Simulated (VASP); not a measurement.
These are PBE GGA, VASP's PBE PAW potentials (set 64) (plane waves; VASP 6.6.1) values and carry that method's errors.

Input for VASP

### POSCAR
```
PtTe2
1
    2.0150000000    -3.4900820000     0.0000000000
    2.0150000000     3.4900820000     0.0000000000
    0.0000000000     0.0000000000     5.2200000000
Te Pt
2 1
Direct
  0.3559465195   0.7036068304   0.2540000000
  0.6666670000   0.3333330000   0.7460000000
  0.0000000000   0.0000000000   0.0000000000
```

KPOINTS:
```
K-points
0
G
  7 7 5
```

### INCAR
```
! general
SYSTEM =PtTe2
PREC   =Accurate
ENCUT  =400
LREAL  =F
LASPH  =T

! electronic loop
EDIFF  =1E-6
NELM   =100
ALGO   =Normal
LMAXMIX=6

! smearing
ISMEAR =1
SIGMA  =0.1

! functional
GGA    =PE

! ions
IBRION =2
NSW    =40
ISIF   =2
EDIFFG =-0.01

! output
LWAVE  =F
LCHARG =F
```

POTCAR, in this order: Te Pt (PBE.64 set). Program: vasp_std.

The resulting files:

**OSZICAR**
```
       N       E                     dE             d eps       ncg     rms          rms(c)
DAV:   1     0.920519381860E+02    0.92052E+02   -0.81180E+03  3810   0.100E+03
DAV:   2    -0.103483798272E+02   -0.10240E+03   -0.10005E+03  4775   0.195E+02
DAV:   3    -0.137937095078E+02   -0.34453E+01   -0.34223E+01  4474   0.390E+01
DAV:   4    -0.138397924975E+02   -0.46083E-01   -0.46076E-01  5317   0.483E+00
DAV:   5    -0.138401959862E+02   -0.40349E-03   -0.40348E-03  4586   0.353E-01    0.138E+01
DAV:   6    -0.135753797359E+02    0.26482E+00   -0.23625E+00  3802   0.144E+01    0.947E+00
DAV:   7    -0.134788019289E+02    0.96578E-01   -0.60602E-01  3767   0.792E+00    0.387E+00
DAV:   8    -0.134511419953E+02    0.27660E-01   -0.69980E-02  4026   0.249E+00    0.921E-01
DAV:   9    -0.134496544842E+02    0.14875E-02   -0.10608E-02  4327   0.935E-01    0.354E-01
DAV:  10    -0.134497830208E+02   -0.12854E-03   -0.12784E-03  4243   0.291E-01    0.973E-02
DAV:  11    -0.134497627374E+02    0.20283E-04   -0.13797E-04  4565   0.112E-01    0.437E-02
DAV:  12    -0.134497622785E+02    0.45885E-06   -0.13838E-05  4131   0.277E-02    0.323E-02
DAV:  13    -0.134497625799E+02   -0.30140E-06   -0.38170E-06  4215   0.142E-02
   1 F= -.13449763E+02 E0= -.13449195E+02  d E =-.134498E+02
       N       E                     dE             d eps       ncg     rms          rms(c)
DAV:   1    -0.134929513246E+02   -0.43189E-01   -0.94674E+00  3690   0.183E+01    0.114E+00
DAV:   2    -0.135086026806E+02   -0.15651E-01   -0.16644E-01  4740   0.308E+00    0.379E-01
DAV:   3    -0.135080189058E+02    0.58377E-03   -0.29670E-03  4215   0.421E-01    0.261E-01
DAV:   4    -0.135077725499E+02    0.24636E-03   -0.98916E-04  4558   0.222E-01    0.755E-02
DAV:   5    -0.135077583075E+02    0.14242E-04   -0.15132E-04  4131   0.114E-01    0.436E-02
DAV:   6    -0.135077514742E+02    0.68333E-05   -0.35533E-05  4194   0.449E-02    0.148E-02
DAV:   7    -0.135077510670E+02    0.40725E-06   -0.16795E-06  2898   0.100E-02
   2 F= -.13507751E+02 E0= -.13506978E+02  d E =-.579885E-01
       N       E                     dE             d eps       ncg     rms          rms(c)
DAV:   1    -0.135103591738E+02   -0.26077E-02   -0.17744E+00  3690   0.791E+00    0.463E-01
DAV:   2    -0.135133048029E+02   -0.29456E-02   -0.31324E-02  4761   0.134E+00    0.148E-01
DAV:   3    -0.135131888663E+02    0.11594E-03   -0.60166E-04  4159   0.196E-01    0.108E-01
DAV:   4    -0.135131438541E+02    0.45012E-04   -0.13759E-04  4656   0.924E-02    0.453E-02
DAV:   5    -0.135131348623E+02    0.89918E-05   -0.55073E-05  4054   0.599E-02    0.191E-02
DAV:   6    -0.135131333209E+02    0.15414E-05   -0.85251E-06  4152   0.204E-02    0.637E-03
DAV:   7    -0.135131330419E+02    0.27892E-06   -0.34494E-07  2020   0.494E-03
   3 F= -.13513133E+02 E0= -.13512277E+02  d E =-.633705E-01
       N       E                     dE             d eps       ncg     rms          rms(c)
DAV:   1    -0.135180042433E+02   -0.48709E-02   -0.69517E-01  3690   0.499E+00    0.324E-01
DAV:   2    -0.135193253014E+02   -0.13211E-02   -0.14288E-02  4803   0.881E-01    0.964E-02
DAV:   3    -0.135192850921E+02    0.40209E-04   -0.27281E-04  4194   0.137E-01    0.694E-02
DAV:   4    -0.135192719457E+02    0.13146E-04   -0.46429E-05  4747   0.584E-02    0.324E-02
DAV:   5    -0.135192685769E+02    0.33689E-05   -0.21536E-05  3998   0.365E-02    0.123E-02
DAV:   6    -0.135192678415E+02    0.73537E-06   -0.27863E-06  3691   0.118E-02
   4 F= -.13519268E+02 E0= -.13518383E+02  d E =-.613480E-02
       N       E                     dE             d eps       ncg     rms          rms(c)
DAV:   1    -0.135198266268E+02   -0.55805E-03   -0.48462E-01  3690   0.416E+00    0.266E-01
DAV:   2    -0.135207440851E+02   -0.91746E-03   -0.10002E-02  4789   0.738E-01    0.785E-02
DAV:   3    -0.135207148857E+02    0.29199E-04   -0.20450E-04  4159   0.121E-01    0.583E-02
DAV:   4    -0.135207054522E+02    0.94335E-05   -0.30823E-05  4775   0.484E-02    0.285E-02
DAV:   5    -0.135207027588E+02    0.26933E-05   -0.16015E-05  4012   0.299E-02    0.102E-02
DAV:   6    -0.135207022048E+02    0.55408E-06   -0.19055E-06  2603   0.953E-03
   5 F= -.13520702E+02 E0= -.13519857E+02  d E =-.756916E-02
       N       E                     dE             d eps       ncg     rms          rms(c)
DAV:   1    -0.135221107462E+02   -0.14080E-02   -0.12527E-01  3774   0.212E+00    0.154E-01
DAV:   2    -0.135224322032E+02   -0.32146E-03   -0.34681E-03  4635   0.399E-01    0.384E-02
DAV:   3    -0.135224319306E+02    0.27263E-06   -0.40778E-05  4362   0.508E-02    0.229E-02
DAV:   4    -0.135224324770E+02   -0.54643E-06   -0.79540E-06  4586   0.209E-02
   6 F= -.13522432E+02 E0= -.13521614E+02  d E =-.173027E-02
       N       E                     dE             d eps       ncg     rms          rms(c)
DAV:   1    -0.135227189017E+02   -0.28697E-03   -0.26043E-01  3781   0.306E+00    0.222E-01
DAV:   2    -0.135233872451E+02   -0.66834E-03   -0.72222E-03  4621   0.575E-01    0.560E-02
DAV:   3    -0.135233867533E+02    0.49186E-06   -0.85389E-05  4383   0.734E-02    0.334E-02
DAV:   4    -0.135233878866E+02   -0.11334E-05   -0.16590E-05  4586   0.302E-02    0.725E-03
DAV:   5    -0.135233881441E+02   -0.25747E-06   -0.14219E-06  2538   0.110E-02
   7 F= -.13523388E+02 E0= -.13522601E+02  d E =-.268594E-02
       N       E                     dE             d eps       ncg     rms          rms(c)
DAV:   1    -0.135234603017E+02   -0.72415E-04   -0.95877E-02  3690   0.183E+00    0.990E-02
DAV:   2    -0.135236137350E+02   -0.15343E-03   -0.16219E-03  4747   0.307E-01    0.317E-02
DAV:   3    -0.135236081939E+02    0.55411E-05   -0.34932E-05  4194   0.485E-02    0.236E-02
DAV:   4    -0.135236068050E+02    0.13889E-05   -0.62348E-06  4453   0.202E-02    0.110E-02
DAV:   5    -0.135236071336E+02   -0.32856E-06   -0.33073E-06  3557   0.135E-02
   8 F= -.13523607E+02 E0= -.13522808E+02  d E =-.218989E-03
       N       E                     dE             d eps       ncg     rms          rms(c)
DAV:   1    -0.135236087139E+02   -0.19089E-05   -0.91653E-04  3690   0.180E-01    0.102E-02
DAV:   2    -0.135236100367E+02   -0.13228E-05   -0.15316E-05  4712   0.297E-02    0.269E-03
DAV:   3    -0.135236099199E+02    0.11684E-06   -0.27955E-07  1922   0.441E-03
   9 F= -.13523610E+02 E0= -.13522812E+02  d E =-.221776E-03
```

### OUTCAR
```
------------------------ aborting loop because EDIFF is reached ----------------------------------------
  FORCE on cell =-STRESS in cart. coord.  units (eV):
  Direction    XX          YY          ZZ          XY          YZ          ZX
  --------------------------------------------------------------------------------------
  Total        1.6941607      1.6972463      1.2612327      0.0024132     -0.0031294      0.0050021
  in kB       36.9703877     37.0377235     27.5229276      0.0526610     -0.0682912      0.1091560
  external PRESSURE =      33.8436796 kB  Pullay stress =       0.0000000 kB
  volume of cell :       73.42
      direct lattice vectors                 reciprocal lattice vectors
     2.015000000 -3.490082000  0.000000000     0.248138958 -0.143263110  0.000000000
     2.015000000  3.490082000  0.000000000     0.248138958  0.143263110  0.000000000
     0.000000000  0.000000000  5.220000000     0.000000000  0.000000000  0.191570881
  FREE ENERGIE OF THE ION-ELECTRON SYSTEM (eV)
  ---------------------------------------------------
  free  energy   TOTEN  =       -13.5236099199 eV

  energy  without entropy=      -13.5212156422  energy(sigma->0) =      -13.52281183

 reached required accuracy - stopping structural energy minimisation
```
(Selected blocks of OUTCAR.)

**CONTCAR**
```
PtTe2
   1.00000000000000
     2.0150000000000001   -3.4900820000000001    0.0000000000000000
     2.0150000000000001    3.4900820000000001    0.0000000000000000
     0.0000000000000000    0.0000000000000000    5.2199999999999998
  Te              Pt
     2     1
Direct
     0.3406696982261082    0.6788288097731191    0.2639560332958723
     0.6743681142264520    0.3456725562055211    0.7360918275480726
     0.0075757070474381    0.0124384644213612    0.9999521391560551
```

The compound is PtTe2 in the 1T layered structure. In the starting cell atoms are displaced from their ideal sites. This run relaxes the ions in a fixed cell.
